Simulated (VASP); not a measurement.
Consider the following.

```xyz
3
Lattice="1.5609 -2.7447 0.0000 1.5609 2.7447 0.0000 0.0000 0.0000 3.4937" Properties=species:S:1:pos:R:3 pbc="T T T"
Zr     1.5609     2.7447     0.0000
B      1.5609     0.9149     1.7469
B      1.5609    -0.9149     1.7469
```

Method: PBE GGA, VASP's PBE PAW potentials (set 64) (plane waves; VASP). Numerical set-up: 600 eV cut-off, 10×10×8 Γ-centred mesh, first-order Methfessel-Paxton smearing of 0.10 eV, potentials Zr_sv B.

Give the stress tensor in GPa (positive for a compressed cell).

```
11.12   0.00   0.00
 0.00   3.10   0.00
 0.00   0.00   9.05
```
The pressure is its mean diagonal, 7.76 GPa.

The compound is ZrB2 in the AlB2 type structure. This cell was strained or had an atom moved on purpose.
